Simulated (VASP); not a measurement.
Input:

```
CELL_PARAMETERS angstrom
      4.64512     0.00000     0.00000
      0.00000     4.64512     0.00000
      0.00000     0.00000     2.96924
ATOMIC_POSITIONS crystal
  Ti 0.00000 0.00000 0.00000
  Ti 0.50000 0.50000 0.50000
  O  0.30495 0.30495 0.00000
  O  0.80495 0.19505 0.50000
  O  0.19505 0.80495 0.50000
  O  0.69505 0.69505 0.00000
```

All values below come from PBE GGA, VASP's PBE PAW potentials (set 64) (plane waves; VASP 6.6.1). Run with 600 eV cut-off, 8×8×10 Γ-centred mesh, Gaussian smearing of 0.050 eV, potentials Ti_sv O.

Each row applies one change to this cell, which was relaxed at other settings and keeps the small stress of the first row; at a fixed cut-off the stress holds a Pulay part, so it need not integrate to ΔE exactly. Stress is in GPa, positive when the cell is compressed; gaps are those on the k-mesh, and 0.00 means metallic.

```csv
change,ΔE (meV/atom),σxx,σyy,σzz,"largest shear component, with its sign (GPa)",largest force (eV/Å),gap (eV)
none,0.0,-0.18,-0.18,-0.42,0.00,0.009,1.82
isotropic strain of +0.5 % with the ions relaxed,1.4,-2.92,-2.92,-4.10,0.00,0.000,1.81
isotropic strain of -0.5 % with the ions relaxed,1.8,2.82,2.82,3.52,0.00,0.003,1.84
isotropic strain of +1.0 % with the ions relaxed,5.7,-5.43,-5.43,-7.56,0.00,0.001,1.80
isotropic strain of -1.0 % with the ions relaxed,7.0,6.06,6.06,7.67,0.00,0.004,1.85
isotropic strain of +1.5 % with the ions relaxed,13.0,-7.72,-7.72,-10.84,0.00,0.000,1.79
isotropic strain of -1.5 % with the ions relaxed,15.7,9.59,9.59,12.11,0.00,0.000,1.86
isotropic strain of +2.0 % with the ions relaxed,22.9,-9.80,-9.80,-13.91,0.00,0.000,1.78
isotropic strain of -2.0 % with the ions relaxed,___,___,___,___,___,___,___
isotropic strain of +2.5 % with the ions relaxed,35.3,-11.68,-11.68,-16.82,0.00,0.000,1.78
isotropic strain of -2.5 % with the ions relaxed,___,___,___,___,___,___,___
isotropic strain of +3.0 % with the ions relaxed,50.1,-13.36,-13.36,-19.55,0.00,0.001,1.77
isotropic strain of -3.0 % with the ions relaxed,65.2,21.89,21.89,27.12,0.00,0.000,1.92
```

**Question.** Complete the blanks.

**Answer.** 
- isotropic strain of -2.5 % with the ions relaxed, ΔE (meV/atom): 44.6
- isotropic strain of -2.5 % with the ions relaxed, σxx: 17.49
- isotropic strain of -2.5 % with the ions relaxed, σyy: 17.49
- isotropic strain of -2.5 % with the ions relaxed, σzz: 21.81
- isotropic strain of -2.5 % with the ions relaxed, largest shear component, with its sign (GPa): 0.00
- isotropic strain of -2.5 % with the ions relaxed, largest force (eV/Å): 0.000
- isotropic strain of -2.5 % with the ions relaxed, gap (eV): 1.90
- isotropic strain of -2.0 % with the ions relaxed, ΔE (meV/atom): 28.2
- isotropic strain of -2.0 % with the ions relaxed, σxx: 13.39
- isotropic strain of -2.0 % with the ions relaxed, σyy: 13.39
- isotropic strain of -2.0 % with the ions relaxed, σzz: 16.82
- isotropic strain of -2.0 % with the ions relaxed, largest shear component, with its sign (GPa): 0.00
- isotropic strain of -2.0 % with the ions relaxed, largest force (eV/Å): 0.000
- isotropic strain of -2.0 % with the ions relaxed, gap (eV): 1.88

Failed runs are left out, and for metals the shear rows, which the mesh's noise covers.

The compound is TiO2 in the rutile structure.
